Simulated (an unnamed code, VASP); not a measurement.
## Two plane-wave programs on BPWSeS (an interface model)

```
CELL_PARAMETERS angstrom
3.19555 0.00000 0.00000
-1.59777 2.76743 0.00000
0.00000 0.00000 21.40000
ATOMIC_POSITIONS crystal
S 0.66667 0.33333 0.34918
W 0.33333 0.66667 0.42095
Se 0.66667 0.33333 0.50081
B 0.33333 0.66667 0.65080
P 0.00000 0.00000 0.64977
```

Alike in both runs: functional PBEsol; dispersion D4; k mesh 12 × 12 × 1; occupations gaussian, width 0.04 eV; no spin polarisation.

The unnamed code relaxed the structure, and its values are those at the end. VASP's run is a single point on that final structure, the one shown.

```csv
,VASP,unnamed code
version,VASP 6.6.1,unnamed code
potentials or method,"VASP PAW PBE potentials, release 64 (S, W_sv, Se, B, P)","scalar-relativistic, plane waves, PAW"
plane-wave cutoff (eV),520,420
valence electrons in the cell,34,44
```

The unnamed code gave:

| Item | Value |
| --- | --- |
| gap on the k mesh at the Fermi level (eV) | 0.41 |
| least direct gap on the mesh (eV) | 0.41 |
| rms of the force components (eV/Å) | 0.001 |

Problem. Which values does VASP return?

Solution. gap on the k mesh at the Fermi level (eV): 0.42; least direct gap on the mesh (eV): 0.42; rms of the force components (eV/Å): 0.020.

The functional is the same, so the differences come from potentials, cutoffs and numerics. The two sets of potentials don't hold the same shells in valence. The unnamed code warned: «pseudo_functional_mismatch».

Caveats: the PAW data sets were made with another functional, which shifts forces and pressure a little (VASP); spin-orbit coupling is left out, which moves the levels of the heavy elements. A hybrid or GW would open this gap; PBEsol tends to underestimate it.

How long it took:

- unnamed code: 29 s of wall time on 2 threads of an Intel Xeon 6975P-C (Granite Rapids), started by `dft run input.yaml --threads 2 --pin off --max-ram 5120MiB --backend cpu --events-out ev --progress --plain --runs-dir out`.

Each run was timed once on a host shared with other jobs, which can slow it. The unnamed code's time covers its whole relaxation, of 6 steps. The unnamed code was a development build.
